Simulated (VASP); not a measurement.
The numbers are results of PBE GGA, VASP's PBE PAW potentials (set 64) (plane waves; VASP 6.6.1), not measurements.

VASP ran on this input.

INCAR:
```
ALGO=Normal
EDIFF=1E-6
ENCUT=400
GGA=PE
ISIF=2
ISMEAR=0
ISPIN=2
LASPH=.TRUE.
LCHARG=.FALSE.
LMAXMIX=4
LORBIT=11
LREAL=Auto
LWAVE=.FALSE.
NELM=100
PREC=Accurate
SIGMA=0.1
SYSTEM=VO2
```

**POSCAR**
```
VO2
1
    9.0144000000     0.0000000000     0.0000000000
    0.0000000000     9.0144000000     0.0000000000
    0.0000000000     0.0000000000     3.0444500000
V O
8 16
Direct
  0.0000000000   0.0000000000   0.0000000000
  0.0000000000   0.5000000000   0.0000000000
  0.5000000000   0.0000000000   0.0000000000
  0.5000000000   0.5000000000   0.0000000000
  0.2500000000   0.2500000000   0.5000000000
  0.2500000000   0.7500000000   0.5000000000
  0.7500000000   0.2500000000   0.5000000000
  0.7500000000   0.7500000000   0.5000000000
  0.1498200000   0.1498200000   0.0000000000
  0.1498200000   0.6498200000   0.0000000000
  0.6498200000   0.1498200000   0.0000000000
  0.6498200000   0.6498200000   0.0000000000
  0.3501800000   0.3501800000   0.0000000000
  0.3501800000   0.8501800000   0.0000000000
  0.8501800000   0.3501800000   0.0000000000
  0.8501800000   0.8501800000   0.0000000000
  0.1001800000   0.3998200000   0.5000000000
  0.1001800000   0.8998200000   0.5000000000
  0.6001800000   0.3998200000   0.5000000000
  0.6001800000   0.8998200000   0.5000000000
  0.3998200000   0.1001800000   0.5000000000
  0.3998200000   0.6001800000   0.5000000000
  0.8998200000   0.1001800000   0.5000000000
  0.8998200000   0.6001800000   0.5000000000
```

### KPOINTS
```
Automatic mesh
0
Gamma
3 3 9
0 0 0
```

POTCAR, in this order: V_sv O (PBE.64 set). Program: vasp_std. The INCAR's line for the spin-polarised start is left out here.

The run wrote:

### OSZICAR
```
       N       E                     dE             d eps       ncg     rms          rms(c)
DAV:   1     0.257659976178E+04    0.25766E+04   -0.98384E+04  7928   0.142E+03
DAV:   2     0.562021979602E+02   -0.25204E+04   -0.23745E+04  7952   0.492E+02
DAV:   3    -0.263551719755E+03   -0.31975E+03   -0.31113E+03  8400   0.171E+02
DAV:   4    -0.274225902707E+03   -0.10674E+02   -0.10357E+02  9384   0.318E+01
DAV:   5    -0.274450873202E+03   -0.22497E+00   -0.22198E+00  8952   0.446E+00    0.887E+01
DAV:   6    -0.223299352682E+03    0.51152E+02   -0.46602E+02  9088   0.837E+01    0.555E+01
DAV:   7    -0.221343442889E+03    0.19559E+01   -0.26370E+02  9120   0.789E+01    0.434E+01
DAV:   8    -0.208287244345E+03    0.13056E+02   -0.28410E+01  8872   0.238E+01    0.129E+01
DAV:   9    -0.207004545379E+03    0.12827E+01   -0.69250E+00  9688   0.925E+00    0.327E+00
DAV:  10    -0.207042392058E+03   -0.37847E-01   -0.44264E-01  8440   0.267E+00    0.250E+00
DAV:  11    -0.207033849281E+03    0.85428E-02   -0.69231E-02  8568   0.113E+00    0.112E+00
DAV:  12    -0.207036357563E+03   -0.25083E-02   -0.48806E-02  9592   0.941E-01    0.473E-01
DAV:  13    -0.207037711553E+03   -0.13540E-02   -0.30799E-03  8664   0.265E-01    0.378E-01
DAV:  14    -0.207037084907E+03    0.62665E-03   -0.11689E-03  9200   0.193E-01    0.196E-01
DAV:  15    -0.207037025894E+03    0.59012E-04   -0.63453E-04  9560   0.131E-01    0.709E-02
DAV:  16    -0.207037053063E+03   -0.27169E-04   -0.82886E-05  8312   0.453E-02    0.308E-02
DAV:  17    -0.207037057363E+03   -0.43000E-05   -0.12751E-05  8504   0.149E-02    0.208E-02
DAV:  18    -0.207037054012E+03    0.33515E-05   -0.71294E-06  7640   0.119E-02    0.716E-03
DAV:  19    -0.207037053741E+03    0.27117E-06   -0.16189E-06  5568   0.631E-03
   1 F= -.20703705E+03 E0= -.20698069E+03  d E =-.112718E+00  mag=     8.0002
```

OUTCAR:
```
------------------------ aborting loop because EDIFF is reached ----------------------------------------
  FORCE on cell =-STRESS in cart. coord.  units (eV):
  Direction    XX          YY          ZZ          XY          YZ          ZX
  --------------------------------------------------------------------------------------
  Total      -14.1323492    -14.1323492    -41.8290631      0.0000000      0.0000000      0.0000000
  in kB      -91.5255711    -91.5255711   -270.8982647      0.0000000      0.0000000      0.0000000
  external PRESSURE =    -151.3164689 kB  Pullay stress =       0.0000000 kB
  volume of cell :      247.39
      direct lattice vectors                 reciprocal lattice vectors
     9.014400000  0.000000000  0.000000000     0.110933617  0.000000000  0.000000000
     0.000000000  9.014400000  0.000000000     0.000000000  0.110933617  0.000000000
     0.000000000  0.000000000  3.044450000     0.000000000  0.000000000  0.328466554
  FREE ENERGIE OF THE ION-ELECTRON SYSTEM (eV)
  ---------------------------------------------------
  free  energy   TOTEN  =      -207.0370537406 eV

  energy  without entropy=     -206.9243358969  energy(sigma->0) =     -206.98069482

 total charge

# of ion       s       p       d       tot
------------------------------------------
    1        2.266   6.298   2.830  11.394
    2        2.266   6.298   2.830  11.394
    3        2.266   6.298   2.830  11.394
    4        2.266   6.298   2.830  11.394
    5        2.266   6.298   2.830  11.394
    6        2.266   6.298   2.830  11.394
    7        2.266   6.298   2.830  11.394
    8        2.266   6.298   2.830  11.394
    9        1.596   3.466   0.000   5.063
   10        1.596   3.466   0.000   5.063
   11        1.596   3.466   0.000   5.063
   12        1.596   3.466   0.000   5.063
   13        1.596   3.466   0.000   5.063
   14        1.596   3.466   0.000   5.063
   15        1.596   3.466   0.000   5.063
   16        1.596   3.466   0.000   5.063
   17        1.596   3.466   0.000   5.063
   18        1.596   3.466   0.000   5.063
   19        1.596   3.466   0.000   5.063
   20        1.596   3.466   0.000   5.063
   21        1.596   3.466   0.000   5.063
   22        1.596   3.466   0.000   5.063
   23        1.596   3.466   0.000   5.063
   24        1.596   3.466   0.000   5.063
--------------------------------------------------
tot         43.674 105.848  22.639 172.161

 magnetization (x)

# of ion       s       p       d       tot
------------------------------------------
    1        0.015   0.012   1.058   1.085
    2        0.015   0.012   1.058   1.085
    3        0.015   0.012   1.058   1.085
    4        0.015   0.012   1.058   1.085
    5        0.015   0.012   1.058   1.085
    6        0.015   0.012   1.058   1.085
    7        0.015   0.012   1.058   1.085
    8        0.015   0.012   1.058   1.085
    9       -0.002  -0.067   0.000  -0.069
   10       -0.002  -0.067   0.000  -0.069
   11       -0.002  -0.067   0.000  -0.069
   12       -0.002  -0.067   0.000  -0.069
   13       -0.002  -0.067   0.000  -0.069
   14       -0.002  -0.067   0.000  -0.069
   15       -0.002  -0.067   0.000  -0.069
   16       -0.002  -0.067   0.000  -0.069
   17       -0.002  -0.067   0.000  -0.069
   18       -0.002  -0.067   0.000  -0.069
   19       -0.002  -0.067   0.000  -0.069
   20       -0.002  -0.067   0.000  -0.069
   21       -0.002  -0.067   0.000  -0.069
   22       -0.002  -0.067   0.000  -0.069
   23       -0.002  -0.067   0.000  -0.069
   24       -0.002  -0.067   0.000  -0.069
--------------------------------------------------
tot          0.089  -0.980   8.465   7.574
```
(Selected blocks of OUTCAR.)

At this cut-off the stress carries a Pulay error, which pulls relaxed volumes low.  The run has a spin-polarised start. Other spin orders were not tried in this run.

The structure comes from a computed database's VO2 entry; how it stands against other phases isn't given here. The cell was not relaxed at this level. The cell is a 2×2×1 supercell of the six-atom rutile cell. Its 3×3×9 Γ-centred mesh samples k-space as densely as 6×6×9 does in the small cell. The run is one of a series of settings; against the base run, LREAL = Auto is changed too.
